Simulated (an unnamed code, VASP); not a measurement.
**Cross-check of SnBr2 between VASP and the unnamed code**

Wanted: the spread between two codes on one cell, functional and k mesh. The cell is generated by rule, not measured, and may not be a known phase. The cell is taken from a series of runs on this material, whose earlier steps may have relaxed, scaled, displaced or heated it; both programs get it as it stands.

Main program and level: unnamed code; plane waves, with VASP 6.6.1 beside it; PBE.

The structure was built from a prototype and need not be the compound's stable phase.

## 1. Starting point

Symmetry: Fm-3m, No. 225, cubic system. The conventional cell has a = 7.329 Å, b = 7.329 Å, c = 7.329 Å, α = 90.00°, β = 90.00°, γ = 90.00°. Sn has 8 Br at 3.17 Å nearest. Nearest to Br lie 4 Sn at 3.17 Å. Farther neighbours and most contacts between anions are not listed.

## 2. VASP: zone-centre phonons, PBE

Second derivatives magnify differences that forces hide, and they need a tight electronic threshold.

Lines of VASP's logs that name or quote its potential files are left out.

Input file INCAR:

```
SYSTEM = SnBr2
PREC = Accurate
ENCUT = 500
EDIFF = 1E-08
NELM = 120
ISMEAR = 0
SIGMA = 0.01
LREAL = .FALSE.
ALGO = Normal
GGA = PE
NBANDS = 20
LORBIT = 11
LWAVE = .FALSE.
LCHARG = .FALSE.
ISIF = 2
IBRION = 8
LASPH = .TRUE.
GGA_COMPAT = .FALSE.
EFERMI = MIDGAP
KPAR = 2
```

Input file POSCAR:

```
SnBr2
1.0
    0.0000000000      3.6646019691      3.6646019691
    3.6646019691      0.0000000000      3.6646019691
    3.6646019691      3.6646019691      0.0000000000
Sn Br
1 2
Direct
    0.0000000000      0.0000000000      0.0000000000
    0.2500000000      0.2500000000      0.2500000000
    0.7500000000      0.7500000000      0.7500000000
```

Input file KPOINTS:

```
Automatic mesh
0
Gamma
8 8 8
0 0 0
```

The projector-augmented-wave data sets are Sn_d and Br (PBE family, release 64).

Run with:

```sh
$ mpirun -np 2 vasp_std
```

Numbers of over 12 decimals in the logs are rounded to 6 here.

The log of the run:

```text
[banner, memory and clock lines left out]
running    2 mpi-ranks, on    1 nodes
 distrk:  each k-point on    1 cores,    2 groups
 distr:  one band on    1 cores,    1 groups

 POSCAR found type information on POSCAR SnBr
 POSCAR found :  2 types and       3 ions
 LDA part: xc-table for (Slater+PW92), standard interpolation
 POSCAR, INCAR and KPOINTS ok, starting setup
 FFT: planning ... GRIDC
 FFT: planning ... GRID_SOFT
 FFT: planning ... GRID
 WAVECAR not read
 entering main loop
       N       E                     dE             d eps       ncg     rms          rms(c)
DAV:   1     0.237286184210E+03    0.23729E+03   -0.12509E+04  1160   0.147E+03
DAV:   2     0.197263071849E+02   -0.21756E+03   -0.20876E+03  1316   0.375E+02
DAV:   3    -0.864088087135E+01   -0.28367E+02   -0.27463E+02  1400   0.123E+02
DAV:   4    -0.970842953385E+01   -0.10675E+01   -0.10650E+01  1316   0.262E+01
DAV:   5    -0.973861635485E+01   -0.30187E-01   -0.30183E-01  1596   0.457E+00    0.408E+00
DAV:   6    -0.929344063360E+01    0.44518E+00   -0.93666E-01  1488   0.570E+00    0.211E+00
DAV:   7    -0.926478321102E+01    0.28657E-01   -0.30704E-01  1360   0.255E+00    0.103E+00
DAV:   8    -0.926916400445E+01   -0.43808E-02   -0.38491E-02  1252   0.157E+00    0.172E-01
DAV:   9    -0.926880231331E+01    0.36169E-03   -0.47403E-03  1308   0.450E-01    0.751E-02
DAV:  10    -0.926902595753E+01   -0.22364E-03   -0.70140E-04  1248   0.131E-01    0.444E-02
DAV:  11    -0.926908553921E+01   -0.59582E-04   -0.13734E-04  1220   0.721E-02    0.954E-03
DAV:  12    -0.926909075214E+01   -0.52129E-05   -0.11835E-05  1280   0.262E-02    0.532E-03
DAV:  13    -0.926909151388E+01   -0.76175E-06   -0.28437E-06  1216   0.128E-02    0.186E-03
DAV:  14    -0.926909143225E+01    0.81634E-07   -0.41039E-07  1320   0.651E-03    0.578E-04
DAV:  15    -0.926909144494E+01   -0.12695E-07   -0.34748E-08  1348   0.131E-03    0.148E-04
DAV:  16    -0.926909147163E+01   -0.26691E-07   -0.21838E-09   856   0.331E-04    0.638E-05
DAV:  17    -0.926909147291E+01   -0.12733E-08   -0.22042E-10   692   0.132E-04
   1 F= -.92690915E+01 E0= -.92690915E+01  d E =0.000000E+00
 Linear response reoptimize wavefunctions to high precision
DAV:   1    -0.926909147318E+01   -0.26967E-09   -0.78084E-11   760   0.892E-05
DAV:   2    -0.926909147309E+01    0.92314E-10   -0.12564E-11   664   0.419E-05
 Linear response DOF=           2
 Linear response progress:
  Degree of freedom:   1/  2
       N       E                     dE             d eps       ncg     rms          rms(c)
RMM:   1    -0.218364095354E+00   -0.21836E+00    0.13066E-01  2958   0.935E+00
RMM:   2    -0.222175004957E+00   -0.38109E-02   -0.14442E-02  4064   0.755E-01    0.657E-02
RMM:   3    -0.221834592367E+00    0.34041E-03   -0.12258E-03  4377   0.219E-01    0.322E-02
RMM:   4    -0.221381262393E+00    0.45333E-03   -0.13134E-04  4441   0.758E-02    0.106E-02
RMM:   5    -0.221356377144E+00    0.24885E-04   -0.12637E-05  4625   0.252E-02    0.687E-03
RMM:   6    -0.221365250784E+00   -0.88736E-05   -0.25380E-06  4254   0.117E-02    0.258E-03
RMM:   7    -0.221378133098E+00   -0.12882E-04   -0.45872E-07  4514   0.468E-03    0.338E-04
RMM:   8    -0.221377579148E+00    0.55395E-06   -0.14417E-07  4696   0.207E-03    0.239E-04
RMM:   9    -0.221379048924E+00   -0.14698E-05   -0.12784E-07  4771   0.868E-04    0.454E-05
RMM:  10    -0.221379326030E+00   -0.27711E-06   -0.10770E-07  4845   0.413E-04    0.156E-05
RMM:  11    -0.221379467783E+00   -0.14175E-06   -0.40514E-08  4789   0.202E-04    0.633E-06
RMM:  12    -0.221379393640E+00    0.74143E-07   -0.46332E-08  5001   0.115E-04    0.808E-06
RMM:  13    -0.221379410868E+00   -0.17229E-07   -0.17251E-08  4860   0.792E-05    0.488E-06
RMM:  14    -0.221379440553E+00   -0.29684E-07   -0.13002E-08  4672   0.603E-05    0.257E-06
RMM:  15    -0.221379457650E+00   -0.17098E-07   -0.46465E-09  4081   0.513E-05    0.211E-07
RMM:  16    -0.221379461686E+00   -0.40356E-08   -0.73732E-09  3455   0.466E-05    0.182E-07
 first order change of Fermi-energy   0.11027E-03
 force on displaced ion       1 direction 1 :  -0.041   0.000   0.000
 Linear response progress:
  Degree of freedom:   2/  2
       N       E                     dE             d eps       ncg     rms          rms(c)
RMM:   1    -0.146045139412E+00   -0.14605E+00    0.90373E-02  8265   0.162E+00
RMM:   2    -0.145789069789E+00    0.25607E-03   -0.15979E-03  6437   0.263E-01    0.520E-02
RMM:   3    -0.146116256285E+00   -0.32719E-03   -0.13400E-04  7132   0.888E-02    0.270E-02
RMM:   4    -0.146494664939E+00   -0.37841E-03   -0.80684E-05  7655   0.572E-02    0.598E-03
RMM:   5    -0.146483113783E+00    0.11551E-04   -0.24921E-06  7468   0.962E-03    0.255E-03
RMM:   6    -0.146480328361E+00    0.27854E-05    0.63849E-08  7497   0.195E-03    0.111E-03
RMM:   7    -0.146481763359E+00   -0.14350E-05    0.27410E-09  7139   0.973E-04    0.227E-04
RMM:   8    -0.146480813378E+00    0.94998E-06    0.60920E-08  7328   0.367E-04    0.682E-05
RMM:   9    -0.146480628577E+00    0.18480E-06    0.11251E-07  7132   0.215E-04    0.173E-05
RMM:  10    -0.146480739686E+00   -0.11111E-06    0.55296E-08  8139   0.105E-04    0.103E-05
RMM:  11    -0.146480736765E+00    0.29206E-08    0.18503E-07  7752   0.720E-05    0.233E-06
RMM:  12    -0.146480747990E+00   -0.11225E-07    0.54061E-08  7640   0.566E-05    0.623E-07
RMM:  13    -0.146480748308E+00   -0.31769E-09    0.89256E-08  6292   0.500E-05    0.155E-07
 first order change of Fermi-energy   0.64140E-05
 force on displaced ion       2 direction 1 :  -1.718  -0.000  -0.000
 Linear response finished
```

From OUTCAR (step 2):

```text
ion  position               nearest neighbor table
   1  0.000  0.000  0.000-   3 3.17   3 3.17   3 3.17   2 3.17   3 3.17   2 3.17   2 3.17   2 3.17

  LATTYP: Found a face centered cubic cell.
 ALAT       =     7.3292039382

 Subroutine GETGRP returns: Found 48 space group operations
 (whereof 48 operations were pure point group operations)

The static configuration has the point symmetry O_h .

 Found     29 irreducible k-points:

   k-points           NKPTS =     29   k-points in BZ     NKDIM =     29   number of bands    NBANDS=     20

   dimension x,y,z NGX =    40 NGY =   40 NGZ =   40
   dimension x,y,z NGXF=    80 NGYF=   80 NGZF=   80

   ENCUT  =  500.0 eV  36.75 Ry    6.06 a.u.   9.45  9.45  9.45*2*pi/ulx,y,z

   NELECT =      28.0000    total number of electrons

 k-points in reciprocal lattice and weights: Automatic mesh
   0.00000000  0.00000000  0.00000000       0.002
   0.12500000  0.00000000  0.00000000       0.016
   0.25000000  0.00000000  0.00000000       0.016
   0.37500000  0.00000000  0.00000000       0.016
   0.50000000  0.00000000  0.00000000       0.008
   0.12500000  0.12500000  0.00000000       0.012
   0.25000000  0.12500000  0.00000000       0.047
   0.37500000  0.12500000  0.00000000       0.047
   0.50000000  0.12500000  0.00000000       0.047
[...]
-0.37500000  0.50000000  0.12500000       0.023
  -0.25000000  0.50000000  0.25000000       0.012

 average (electrostatic) potential at core
       1-104.8313       2 -62.7366       3 -62.7366

  Total       -0.0032825     -0.0032825     -0.0032825      0.0000000     -0.0000000      0.0000000
  in kB       -0.0534332     -0.0534332     -0.0534332      0.0000000     -0.0000000      0.0000000
  external PRESSURE =      -0.0534332 kB  Pullay stress =       0.0000000 kB

  energy-cutoff  :      500.00
  volume of cell :       98.43
      direct lattice vectors                 reciprocal lattice vectors
     0.000000000  3.664601969  3.664601969    -0.136440466  0.136440466  0.136440466
     3.664601969  0.000000000  3.664601969     0.136440466 -0.136440466  0.136440466
     3.664601969  3.664601969  0.000000000     0.136440466  0.136440466 -0.136440466

 POSITION                                       TOTAL-FORCE (eV/Angst)
 -----------------------------------------------------------------------------------
      0.00000      0.00000      0.00000         0.000000      0.000000     -0.000000
      1.83230      1.83230      1.83230         0.000000      0.000000      0.000000
      5.49690      5.49690      5.49690        -0.000000     -0.000000     -0.000000
 -----------------------------------------------------------------------------------
    total drift:                               -0.000000      0.000000      0.000000

 Eigenvectors and eigenvalues of the dynamical matrix
 ----------------------------------------------------

   1 f  =    3.230829 THz    20.299900 2PiTHz  107.768872 cm-1    13.361631 meV
             X         Y         Z           dx          dy          dz
      0.000000  0.000000  0.000000    -0.000000   -0.000000    0.000000
      1.832301  1.832301  1.832301    -0.000000   -0.000000    0.707107
      5.496903  5.496903  5.496903     0.000000    0.000000   -0.707107

   2 f  =    3.230829 THz    20.299900 2PiTHz  107.768872 cm-1    13.361631 meV
             X         Y         Z           dx          dy          dz
      0.000000  0.000000  0.000000     0.000000    0.000000    0.000000
      1.832301  1.832301  1.832301     0.003716    0.707097    0.000000
      5.496903  5.496903  5.496903    -0.003716   -0.707097   -0.000000

   3 f  =    3.230829 THz    20.299900 2PiTHz  107.768872 cm-1    13.361631 meV
             X         Y         Z           dx          dy          dz
      0.000000  0.000000  0.000000    -0.000000   -0.000000   -0.000000
      1.832301  1.832301  1.832301    -0.707097    0.003716    0.000000
      5.496903  5.496903  5.496903     0.707097   -0.003716   -0.000000

   4 f  =    0.393455 THz     2.472148 2PiTHz   13.124234 cm-1     1.627197 meV
             X         Y         Z           dx          dy          dz
      0.000000  0.000000  0.000000    -0.414420   -0.607927   -0.048026
      1.832301  1.832301  1.832301     0.268495    0.393865    0.031115
      5.496903  5.496903  5.496903     0.268495    0.393865    0.031115

   5 f  =    0.393455 THz     2.472148 2PiTHz   13.124234 cm-1     1.627197 meV
             X         Y         Z           dx          dy          dz
      0.000000  0.000000  0.000000     0.022554    0.042746   -0.735724
      1.832301  1.832301  1.832301    -0.014613   -0.027695    0.476662
      5.496903  5.496903  5.496903    -0.014613   -0.027695    0.476662

   6 f  =    0.393455 THz     2.472148 2PiTHz   13.124234 cm-1     1.627197 meV
             X         Y         Z           dx          dy          dz
      0.000000  0.000000  0.000000     0.609403   -0.414998   -0.005430
      1.832301  1.832301  1.832301    -0.394822    0.268870    0.003518
      5.496903  5.496903  5.496903    -0.394822    0.268870    0.003518

   7 f/i=    0.011953 THz     0.075101 2PiTHz    0.398698 cm-1     0.049432 meV
             X         Y         Z           dx          dy          dz
      0.000000  0.000000  0.000000     0.228544    0.634487    0.039606
      1.832301  1.832301  1.832301     0.176378    0.489662    0.030565
      5.496903  5.496903  5.496903     0.176378    0.489662    0.030565

   8 f/i=    0.011953 THz     0.075101 2PiTHz    0.398698 cm-1     0.049432 meV
             X         Y         Z           dx          dy          dz
      0.000000  0.000000  0.000000    -0.624944    0.216515    0.137627
      1.832301  1.832301  1.832301    -0.482297    0.167095    0.106213
      5.496903  5.496903  5.496903    -0.482297    0.167095    0.106213

   9 f/i=    0.011953 THz     0.075101 2PiTHz    0.398698 cm-1     0.049432 meV
             X         Y         Z           dx          dy          dz
      0.000000  0.000000  0.000000    -0.116567    0.083198   -0.660201
      1.832301  1.832301  1.832301    -0.089960    0.064208   -0.509507
      5.496903  5.496903  5.496903    -0.089960    0.064208   -0.509507

 ELASTIC MODULI CONTR FROM IONIC RELAXATION (kBar)
 Direction    XX          YY          ZZ          XY          YZ          ZX
 --------------------------------------------------------------------------------
 XX           0.0000      0.0000      0.0000      0.0000      0.0000      0.0000
 YY           0.0000      0.0000      0.0000      0.0000      0.0000      0.0000
 ZZ           0.0000      0.0000      0.0000      0.0000      0.0000      0.0000
 XY           0.0000      0.0000      0.0000    -43.6501      0.0000     -0.0000
 YZ           0.0000      0.0000      0.0000      0.0000    -43.6501     -0.0000
 ZX           0.0000      0.0000      0.0000     -0.0000     -0.0000    -43.6501
 --------------------------------------------------------------------------------
```

(Continued in part 2 of 2.)

[Lines on the potential files, build, host, timing and source positions are cut from VASP's logs without a mark.]

[Logs are printed without paths, hosts, clocks, repeated set-up lines and the standing remarks that a program may print on its own settings, such as how far it seeks lower states.]

[Hosts, paths, dates, database ids (printed as entryN), source tags and the programs' standing remarks are cut or masked in the printed files.]

[VASP runs that did not converge can be left out without a line of their own.]
